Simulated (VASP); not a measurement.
Data:

```
Sn
1.0
    0.00000     3.24450     3.24450
    3.24450     0.00000     3.24450
    3.24450     3.24450     0.00000
Sn
2
Direct
  0.00000   0.00000   0.00000
  0.25000   0.25000   0.25000
```

The numbers are results of PBE GGA, VASP's PBE PAW potentials (set 64) (plane waves; VASP), not measurements. Numerical set-up: 400 eV cut-off, 6×6×6 Γ-centred mesh, tetrahedra, potentials Sn_d.

**Question.** Give the stress tensor in GPa (positive for a compressed cell).

**Answer.** 
```
3.19  0.00  0.00
0.00  3.19  0.00
0.00  0.00  3.19
```
The pressure is its mean diagonal, 3.19 GPa.

The compound is Sn in the diamond structure, grey tin, stable below 13 °C. The cell was not relaxed at this level. The run is one of a series of settings (ISMEAR = -4, SIGMA removed against the base run), some of them coarse on purpose.
